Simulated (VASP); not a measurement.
# W3O8 in VASP: further runs

W3O8 is run at these levels: PBE; tasks: single point.

All numbers are computed with VASP 6.6.1; they aren't measurements. Logs are shortened: lines on timing, memory, paths and dates and some standing lists are left out, and cuts for length are marked.

### 1 The cell of the first run

The cell holds a disordered packing, 22 atoms: a = 6.383 Å, b = 6.639 Å, c = 6.793 Å, α = 91.08°, β = 89.58°, γ = 91.47°.

### 2 Single point, PBE

INCAR reads:

```
SYSTEM = W3O8
PREC = Accurate
ENCUT = 520
EDIFF = 1E-6
ISMEAR = -1
SIGMA = 0.1241
LREAL = .False.
LASPH = .True.
NELM = 120
ALGO = Normal
ISIF = 2
LWAVE = .False.
LCHARG = .False.
GGA = PE
ISYM = 0
NBANDS = 107
GGA_COMPAT = .False.
```

KPOINTS reads:

```
Automatic mesh
0
Gamma
  1 1 1
  0.25 0.25 0.25
```

POSCAR reads:

```
W3O8
1.0
    6.3824820000     -0.0835640000      0.0238390000
   -0.0835640000      6.6381400000     -0.0628790000
    0.0238390000     -0.0628790000      6.7928060000
W O
6 16
Direct
    0.3198319644      0.2502951787      0.7827891502
    0.6265356375      0.5384513564      0.1994093898
    0.8576987301      0.2560022222      0.5779967047
    0.5606892551      0.7734496503      0.7257212217
    0.2465820141      0.1984524784      0.2876469937
    0.0431259009      0.6253158269     -0.0355885100
    0.5143498101      0.7018023698      0.4868915800
    0.3251159283      0.9889957991      0.6917188020
    0.7901269944      0.0030504175      0.6515200007
    1.0430811639      0.7808835141      0.1825578653
    0.4982144572      0.1608015337      0.3765851851
    0.2490631727      0.4507672395      0.2171524369
    0.2206567958      0.0726472879      0.0369424287
    0.5683433540      0.3659221251      0.6856701163
    0.9773044789      0.1129144032      0.3577051933
    0.8580843899      0.6708372424      0.7627279067
    0.5828866256      0.2985519588      1.0555727949
    0.7932604937      0.4493492977      0.3885482815
    0.5866169180      0.7400742610      0.0436950163
    0.1326046603      0.3440004707      0.5906790571
    0.2892945564      0.6381544031      0.8243397526
    0.0192262880      0.3469899575      0.9250988540
```

Potentials or basis: VASP PAW PBE potentials, release 64 (W_sv, O).

Launch:

```console
$ cat potpaw_PBE.64/W_sv/POTCAR potpaw_PBE.64/O/POTCAR > POTCAR
$ mpirun -np 1 vasp_std > vasp.out
```

OUTCAR:

```text
SYSTEM = W3O8
   PREC = Accurate
   ENCUT = 520
   EDIFF = 1E-6
   ISMEAR = -1
   LREAL = .False.
   LASPH = .True.
   NELM = 120
   ISIF = 2
   GGA = PE
   ISYM = 0

 ion  position               nearest neighbor table
   1  0.320  0.250  0.783-   8 1.83  14 1.87  20 1.90  13 2.19  22 2.25  17 2.52  21 2.60   3 3.27
                             6 3.30   5 3.41   5 3.48
   2  0.627  0.538  0.199-  19 1.75  18 1.79  17 1.87   7 2.33  12 2.47   6 3.14   5 3.33
   3  0.858  0.256  0.578-   9 1.80  20 1.84  18 1.89  15 1.92  14 2.12  22 2.63   5 3.19   1 3.27

   4  0.561  0.773  0.726-   7 1.71  21 2.05  16 2.05   8 2.12   9 2.15  19 2.18  14 2.72
   5  0.247  0.198  0.288-  11 1.75  12 1.75  15 1.86  13 1.89  20 2.37  17 2.73   3 3.19   2 3.33
                             1 3.41   1 3.48
   6  0.043  0.625  0.964-  10 1.79  21 1.83  16 1.85  22 1.86  12 2.49   2 3.14   1 3.30
   7  0.514  0.702  0.487-   4 1.71   2 2.33
   8  0.325  0.989  0.692-   1 1.83   4 2.12
   9  0.790  0.003  0.652-   3 1.80   4 2.15
  10  0.043  0.781  0.183-   6 1.79
  11  0.498  0.161  0.377-   5 1.75
  12  0.249  0.451  0.217-   5 1.75   2 2.47   6 2.49
  13  0.221  0.073  0.037-   5 1.89   1 2.19
  14  0.568  0.366  0.686-   1 1.87   3 2.12   4 2.72
  15  0.977  0.113  0.358-   5 1.86   3 1.92
  16  0.858  0.671  0.763-   6 1.85   4 2.05
  17  0.583  0.299  0.056-   2 1.87   1 2.52   5 2.73
  18  0.793  0.449  0.389-   2 1.79   3 1.89
  19  0.587  0.740  0.044-   2 1.75   4 2.18
  20  0.133  0.344  0.591-   3 1.84   1 1.90   5 2.37
  21  0.289  0.638  0.824-   6 1.83   4 2.05   1 2.60
  22  0.019  0.347  0.925-   6 1.86   1 2.25   3 2.63

IMPORTANT INFORMATION: All symmetrisations will be switched off!
NOSYMM: (Re-)initialisation of all symmetry stuff for point group C_1.

----------------------------------------------------------------------------------------

                                     Primitive cell

  volume of cell :     287.7201

  direct lattice vectors                    reciprocal lattice vectors
     6.382482000 -0.083564000  0.023839000     0.156706607  0.001967659 -0.000531740
    -0.083564000  6.638140000 -0.062879000     0.001967659  0.150682525  0.001387918
     0.023839000 -0.062879000  6.792806000    -0.000531740  0.001387918  0.147229282

  length of vectors
     6.383073532  6.638963727  6.793138849     0.156719862  0.150701763  0.147236783

  position of ions in fractional coordinates (direct lattice)
     0.319831964  0.250295179  0.782789150
     0.626535637  0.538451356  0.199409390
     0.857698730  0.256002222  0.577996705
     0.560689255  0.773449650  0.725721222
     0.246582014  0.198452478  0.287646994
     0.043125901  0.625315827  0.964411490
[... 14 lines left out ...]
     0.289294556  0.638154403  0.824339753
     0.019226288  0.346989957  0.925098854

  ion indices of the primitive-cell ions
   primitive index   ion index
                 1           1
                 2           2
                 3           3
                 4           4
                 5           5
                 6           6
[... 14 lines left out ...]
                21          21
                22          22

----------------------------------------------------------------------------------------

 KPOINTS: Automatic mesh

Automatic generation of k-mesh.
 Grid dimensions read from file:
 generate k-points for:    1    1    1

 Generating k-lattice:

  Cartesian coordinates                     Fractional coordinates (reciprocal lattice)
     0.156706607  0.001967659 -0.000531740     1.000000000  0.000000000  0.000000000
     0.001967659  0.150682525  0.001387918     0.000000000  1.000000000  0.000000000
    -0.000531740  0.001387918  0.147229282     0.000000000 -0.000000000  1.000000000

  Length of vectors
     0.156719862  0.150701763  0.147236783

  Shift w.r.t. Gamma in fractional coordinates (k-lattice)
     0.250000000  0.250000000  0.250000000

 Subroutine IBZKPT returns following result:
 ===========================================

 Found      1 irreducible k-points:

 Following reciprocal coordinates:
            Coordinates               Weight
  0.250000  0.250000  0.250000      2.000000
   k-points           NKPTS =      1   k-points in BZ     NKDIM =      1   number of bands    NBANDS=    107
   number of dos      NEDOS =    301   number of ions     NIONS =     22
   total plane-waves  NPLWV = 129600
   dimension x,y,z NGX =    48 NGY =   50 NGZ =   54
   dimension x,y,z NGXF=    96 NGYF=  100 NGZF=  108
   ions per type =               6  16
   NGX,Y,Z   is equivalent  to a cutoff of  12.50, 12.52, 13.22 a.u.
   NGXF,Y,Z  is equivalent  to a cutoff of  25.00, 25.04, 26.43 a.u.
 SYSTEM =  W3O8
   PREC   = accura    normal or accurate (medium, high low for compatibility)
   ISTART =      0    job   : 0-new  1-cont  2-samecut
   ICHARG =      2    charge: 1-file 2-atom 10-const
   ISPIN  =      1    spin polarized calculation?
   LNONCOLLINEAR =      F non collinear calculations
   LSORBIT =      F    spin-orbit coupling
   LASPH  =      T    aspherical Exc in radial PAW
   ENCUT  =  520.0 eV  38.22 Ry    6.18 a.u.  11.87 12.34 12.63*2*pi/ulx,y,z
   NELM   =    120;   NELMIN=  2; NELMDL= -5     # of ELM steps
   EDIFF  = 0.1E-05   stopping-criterion for ELM
   LREAL  =      F    real-space projection
   EDIFFG = 0.1E-04   stopping-criterion for IOM
   NSW    =      0    number of steps for IOM
   IBRION =     -1    ionic relax: 0-MD 1-quasi-New 2-CG
   NFREE  =      0    steps in history (QN), initial steepest desc. (CG)
   ISIF   =      2    stress and relaxation
   ISYM   =      0    0-nonsym 1-usesym 2-fastsym
   POTIM  = 0.5000    time-step for ionic-motion
   TEBEG  =    0.0;   TEEND  =   0.0 temperature during run
   PSTRESS=    0.0 pullay stress
   NELECT =     180.0000    total number of electrons
   NUPDOWN=      -1.0000    fix difference up-down
   EMIN   =  10.00;   EMAX   =-10.00  energy-range for DOS
   EFERMI =   0.00;   METHOD = LEGACY
   ISMEAR =    -1;   SIGMA  =   0.12  broadening in eV -4-tet -1-fermi 0-gaus
   EFERMI_NEDOS =   21; number of points for ismear=-14 and -15
   IALGO  =     38    algorithm
   IMIX   =      4    mixing-type and parameters
     AMIX     =   0.40;   BMIX     =  1.00
     AMIX_MAG =   1.60;   BMIX_MAG =  1.00
  volume/ion in A,a.u.               =      13.08        88.26
  Fermi-wavevector in a.u.,A,eV,Ry     =   1.400153  2.645906 26.673260  1.960429
  Thomas-Fermi vector in A             =   2.523142
   LORBIT       =      0    0 simple, 1 ext, 2 COOP (PROOUT), +10 PAW based schemes
   GGA     = PE    functional components
   LHFCALC =     F    Hartree Fock is set to
   AEXX    =    0.0000 exact exchange contribution
   IVDW    =     0    specifies the selected vdW correction
   LEPSILON=     F    determine dielectric tensor
   LRPA    =     F    only Hartree local field effects (RPA)
 non-spin polarized calculation
  energy-cutoff  :      520.00
  volume of cell :      287.72
 maximum number of plane-waves:      7753
 NGX is ok and might be reduce to    48
   NGX = 23   NGY = 25   NGZ = 25

 number of electron     179.9999988 magnetization

 Free energy of the ion-electron system (eV)
  ---------------------------------------------------
  ext. energy  EPLUGINS =         0.00000000
  ---------------------------------------------------
  free energy    TOTEN  =      -190.54798967 eV

  energy without entropy =     -190.10935338  energy(sigma->0) =     -190.32867152

 E-fermi :   4.7005     XC(G=0): -10.3801

 val. band max:        4.5987090890   @ k =   0.2500   0.2500   0.2500
 cond. band min:       4.7494711079   @ k =   0.2500   0.2500   0.2500
 fundamental gap:      0.1507620189
 Fermi energy:         4.7005357000

 k-point     1 :       0.2500    0.2500    0.2500
  band No.  band energies     occupation
      1     -71.9710      2.00000
      2     -71.9390      2.00000
      3     -71.8207      2.00000
      4     -71.3160      2.00000
      5     -71.2631      2.00000
      6     -71.2152      2.00000
[... 94 lines left out ...]
    101       6.7078      0.00000
    102       6.8950      0.00000
 [bands above 102 left out]

------------------------ aborting loop because EDIFF is reached ----------------------------------------

  FORCE on cell =-STRESS in cart. coord.  units (eV):
  Direction    XX          YY          ZZ          XY          YZ          ZX
  --------------------------------------------------------------------------------------
  -------------------------------------------------------------------------------------
  Total        5.6532942     13.4940497     14.9939087     -3.8199607    -10.5960357      2.3060396
  in kB       31.4805230     75.1419842     83.4939904    -21.2715555    -59.0043142     12.8412445
  external PRESSURE =      63.3721658 kB  Pullay stress =       0.0000000 kB

 VOLUME and BASIS-vectors are now :
 -----------------------------------------------------------------------------
  energy-cutoff  :      520.00
  volume of cell :      287.72
      direct lattice vectors                 reciprocal lattice vectors
     6.382482000 -0.083564000  0.023839000     0.156706607  0.001967659 -0.000531740
    -0.083564000  6.638140000 -0.062879000     0.001967659  0.150682525  0.001387918
     0.023839000 -0.062879000  6.792806000    -0.000531740  0.001387918  0.147229282

 POSITION                                       TOTAL-FORCE (eV/Angst)
 -----------------------------------------------------------------------------------
      2.03907      1.58555      5.30922         0.088306     -0.495057      4.020035
      3.95861      3.50942      1.33563        -1.942127     -4.416050     -1.305434
      5.46663      1.59136      3.93057        -3.822569     -0.304451     -0.142831
      3.53126      5.04178      4.89442         0.928949      2.445852      1.133382
      1.56408      1.27866      1.94733        -0.747081     -2.445731     -3.635029
      0.24599      4.08669      6.51277        -0.775292      1.161895      1.732838
[... 14 lines left out ...]
      1.81274      4.16015      5.56635         1.851310     -0.510301     -0.694768
      0.11577      2.24359      6.26266         0.200626     -1.411513     -0.982729
 -----------------------------------------------------------------------------------
    total drift:                               -0.001520      0.000443      0.001257

  FREE ENERGIE OF THE ION-ELECTRON SYSTEM (eV)
  ---------------------------------------------------
  free  energy   TOTEN  =      -190.5479896715 eV

  energy  without entropy=     -190.1093533784  energy(sigma->0) =     -190.32867152
```

It used 120 s of CPU time on 1 thread of Intel Xeon 8481C, on a shared host.

What came out:

- Free energy: -190.5480 eV
- Pressure: 6.3 GPa
- Largest force: 4.998 eV/Å

Forces on the atoms (eV/Å):
```
W    0.088 -0.495  4.020
W   -1.942 -4.416 -1.305
W   -3.823 -0.304 -0.143
W    0.929  2.446  1.133
W   -0.747 -2.446 -3.635
W   -0.775  1.162  1.733
O   -0.067 -0.620 -2.460
O    1.593  0.046  0.364
O   -1.847 -0.689  1.522
O   -0.999 -1.571 -1.139
O    0.709 -0.965  1.179
O    0.440  2.588 -0.385
O    1.949  1.677  0.528
O    0.080 -0.803  0.783
O   -0.837 -0.392  0.336
O   -1.479  0.380  0.448
O    0.039  2.902 -0.138
O    2.176 -0.094  1.371
O   -0.182  2.825 -2.061
O    2.642  0.693 -0.474
O    1.851 -0.510 -0.695
O    0.201 -1.412 -0.983
```

Levels at points of the mesh, in eV from the Fermi level:
```csv
k point,band 88,band 89,band 90,band 91,band 92,band 93
"(0.25, 0.25, 0.25)",-1.93,-0.25,-0.10,0.05,0.53,0.69
```

Caveat: the k points lie up to 0.98 Å⁻¹ apart, too coarse for converged energies, forces and pressures; the atoms stand as in a frame of molecular dynamics; spin-orbit coupling is left out, which moves the levels of the heavy elements.

### 3 Single point, PBE

INCAR reads:

```
SYSTEM = W3O8
ALGO = Normal
EDIFF = 1E-6
ENCUT = 520
GGA = PE
GGA_COMPAT = .False.
ISIF = 2
ISMEAR = -1
ISYM = 0
LASPH = .True.
LCHARG = .False.
LREAL = .False.
LWAVE = .False.
NBANDS = 107
NELM = 120
PREC = Accurate
SIGMA = 0.3102
```

KPOINTS is that of step 2.

POSCAR reads:

```
W3O8
1.0
    6.3824820000     -0.0835640000      0.0238390000
   -0.0835640000      6.6381400000     -0.0628790000
    0.0238390000     -0.0628790000      6.7928060000
W O
6 16
Direct
    0.2696493549      0.3988157852      0.9001421455
    0.6270011115      0.6932873065      0.1575801124
    0.6484424058      0.3801793952      0.5449611076
    0.5670088449      0.8228905269      0.6772212558
    0.1820886328      0.1501187716      0.3728807370
    0.9203528974      0.5683907810      0.9359119856
    0.5366241351      0.8409247740      0.3775810653
    0.6442564057      1.1213064346      0.6265757036
    0.9390865018      1.0964660774      0.2692393699
    0.9385852357      0.7961672981      0.1022925239
    0.4394203639      0.3532745611      0.3884169825
    0.2294296203      0.4388687128      1.1686397717
    0.3436057688      0.0542798323      0.2060155764
    0.4695100759      0.4816325273      0.7355397638
    0.3139321884     -0.0285150365      0.5834820211
    0.7903554661      0.7032971799      0.7270770488
    0.6253772711      0.4326635821      1.1085164341
    0.9099043352      0.4796182355      0.4428783489
    0.4673077819     -0.1726261205      0.9323866002
    0.1422013008      0.2594040428      0.6378034541
    0.1398140574      0.6727131259      0.7704557588
    0.9714986159      0.2712713382      0.9210994271
```

Potentials or basis: VASP PAW PBE potentials, release 64 (W_sv, O).

Launch:

```console
$ cat potpaw_PBE.64/W_sv/POTCAR potpaw_PBE.64/O/POTCAR > POTCAR
$ mpirun -np 1 vasp_std > vasp.out
```

Run time: 60 s. Hardware: 1 thread of Intel Xeon 8481C, shared host; peak memory 0.32 GiB.

Results (log left out):

```yaml
Free_energy: -181.4160 eV
Pressure: 14.4 GPa
Largest_force: 12.277 eV/Å
```

Forces on the atoms (eV/Å):
```
W   -8.071 -1.862  0.885
W   -1.358  5.723  0.470
W    6.086 -2.110 -0.861
W   -9.075  6.898 -4.560
W   -2.301  2.242  4.396
W    3.540 -3.167 -0.608
O    2.825 -3.178 -0.199
O    2.053 -0.376  1.086
O   -1.199  0.105  0.719
O   -2.957 -1.485  1.044
O   -0.051  0.381 -0.214
O   -1.103  0.570 -1.538
O    3.041 -1.980 -4.777
O    3.967  3.239 -1.276
O   -1.642 -0.994 -0.232
O    4.599 -2.134  0.256
O    1.199 -1.298 -2.369
O   -3.635 -0.635  0.137
O    1.500 -0.870  3.078
O    1.629  1.375  1.778
O    1.156 -2.778  1.926
O   -0.203  2.335  0.860
```

Stress tensor (GPa, compression positive):
```
20.00 -6.68 -8.33
-6.68  5.73 10.31
-8.33 10.31 17.56
```

Levels at points of the mesh, in eV from the Fermi level:
```tsv
k point	band 87	band 88	band 89	band 90	band 91	band 92	band 93	band 94
(0.25, 0.25, 0.25)	-1.13	-0.69	-0.59	-0.09	0.20	0.44	0.75	0.95
```

Caveat: the k points lie up to 0.98 Å⁻¹ apart, too coarse for converged energies, forces and pressures; the atoms stand as in a frame of molecular dynamics; so wide a smearing shifts energies and pressures; spin-orbit coupling is left out, which moves the levels of the heavy elements.
